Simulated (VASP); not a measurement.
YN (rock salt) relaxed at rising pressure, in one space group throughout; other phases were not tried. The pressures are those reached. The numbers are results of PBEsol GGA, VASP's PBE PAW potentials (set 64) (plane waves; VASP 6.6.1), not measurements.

```csv
P (GPa),V (Å³/atom),k-mesh
-0.16,14.309,9×9×9
4.93,13.913,9×9×9
9.88,13.571,13×13×13
19.92,12.992,13×13×13
29.93,12.517,14×14×14
```

A change of mesh leaves a small step in the series.

Task: Fit an equation of state and predict the volume at 44.89 GPa.

Result: Least squares on the third-order Birch-Murnaghan form, P = (3B0/2)(y⁷ − y⁵)[1 + (3/4)(B′ − 4)(y² − 1)] with y = (V0/V)^(1/3), gives V0 = 14.296 Å³/atom, B0 = 170 GPa and B′ = 4.2, and so 11.936 Å³/atom. The run gave 11.933 Å³/atom, -0.0 % from the fit.

Pressures at which the relaxation failed are left out.

The compound is YN in the rock salt structure.
